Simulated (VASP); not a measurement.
All values below come from PBE GGA, VASP's PBE PAW potentials (set 64) (plane waves; VASP 6.6.1).

VASP input:

**KPOINTS**
```
kpoints
0
Gamma
 6 6 4
```

### POSCAR
```
PtSe2
1.0
  3.7583873082   0.0000000000   0.0000000000
 -1.8791936541   3.2548591351   0.0000000000
  0.0000000000   0.0000000000   6.1643744878
Pt Se
1 2
Cartesian
 -1.8791936541   3.2548591351   0.0000000000
 -0.0000018792   2.1699071750   1.3012105746
  1.8791955333   1.0849519601   4.8631639132
```

INCAR:
```
ALGO = Normal
EDIFF = 1E-6
EDIFFG = -0.02
ENCUT = 480
GGA = PE
IBRION = 2
ISIF = 3
ISMEAR = 0
LASPH = .True.
LCHARG = .False.
LMAXMIX = 6
LREAL = .False.
LWAVE = .False.
NELM = 100
NSW = 60
PREC = Accurate
SIGMA = 0.05
SYSTEM = PtSe2
```

POTCAR, in this order: Pt Se (PBE.64 set). Program: vasp_std.

Without a dispersion term in the relaxation, distances and binding between the weakly bound layers, chains or molecules are unreliable, and so is what depends on them.

Predict the energy per atom (σ→0).

The energy per atom (σ→0) comes out as -4.767 eV/atom. The volume per atom barely changes from the start and ends at 25.16 Å^3/atom.

OSZICAR:
```
...
   1 F= -.14299971E+02 E0= -.14299971E+02  d E =-.143000E+02
       N       E                     dE             d eps       ncg     rms          rms(c)
DAV:   1    -0.143002856034E+02   -0.31563E-03   -0.71010E-03   720   0.652E-01    0.838E-02
DAV:   2    -0.143000739022E+02    0.21170E-03   -0.92787E-04   748   0.316E-01    0.495E-02
DAV:   3    -0.143000342072E+02    0.39695E-04   -0.89949E-05   825   0.104E-01    0.184E-02
DAV:   4    -0.143000219042E+02    0.12303E-04   -0.63765E-05   762   0.461E-02    0.791E-03
DAV:   5    -0.143000217174E+02    0.18682E-06   -0.29386E-06   828   0.147E-02
   2 F= -.14300022E+02 E0= -.14300022E+02  d E =-.511207E-04
```

The compound is PtSe2 in the 1T layered structure. This run relaxes it. Symmetry was kept, so distortions that lower it aren't found. The start is the result of an earlier pass.
